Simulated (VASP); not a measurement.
These are r2SCAN meta-GGA, VASP's PBE PAW potentials (set 64) (plane waves; VASP) values and carry that method's errors.

A VASP calculation is set up with these files.

**KPOINTS**
```
Automatic mesh
0
Gamma
16 16 16
0 0 0
```

### INCAR
```
SYSTEM=HCl
PREC=Accurate; ENCUT=400; LREAL=F
LASPH=T
EDIFF=1E-7; NELM=100; ALGO=Normal
LMIXTAU=T
ISMEAR=-5
METAGGA=R2SCAN
ISIF=2
LWAVE=F; LCHARG=F; LORBIT=11
NEDOS=601
```

POSCAR:
```
HCl
1
    0.0000000000     2.2574813149     2.2574813149
    2.2574813149     0.0000000000     2.2574813149
    2.2574813149     2.2574813149     0.0000000000
H Cl
1 1
Direct
  0.0000000000   0.0000000000   0.0000000000
  0.5000000000   0.5000000000   0.5000000000
```

KPOINTS_OPT:
```
k-points along high-symmetry lines
10
Line-mode
Reciprocal
  0.000000   0.000000   0.000000 ! GAMMA
  0.500000   0.000000   0.500000 ! X

  0.500000   0.000000   0.500000 ! X
  0.625000   0.250000   0.625000 ! U

  0.375000   0.375000   0.750000 ! K
  0.000000   0.000000   0.000000 ! GAMMA

  0.000000   0.000000   0.000000 ! GAMMA
  0.500000   0.500000   0.500000 ! L

  0.500000   0.500000   0.500000 ! L
  0.500000   0.250000   0.750000 ! W

  0.500000   0.250000   0.750000 ! W
  0.500000   0.000000   0.500000 ! X
```

POTCAR, in this order: H Cl (PBE.64 set). Program: vasp_std.

Q: What will the output report for the number of irreducible k-points (NKPTS), number of bands (NBANDS), largest plane-wave count, number of space-group operations, FFT grid (NGX, NGY, NGZ)?

A: 
```yaml
number of irreducible k-points (NKPTS): 145
number of bands (NBANDS): 8
largest_plane_wave_count: 444
number_of_space_group_operations: 48
FFT grid (NGX, NGY, NGZ): 24 × 24 × 24
```

The structure comes from a measured HCl entry (Fm-3m) of the Crystallography Open Database, whose conditions weren't checked. The cell puts each H midway between Cl atoms, as in rock salt, whereas real solid HCl consists of HCl molecules, so this is a hypothetical structure. It was relaxed first, which changed the volume by -44 %; that isn't a property of real solid HCl.
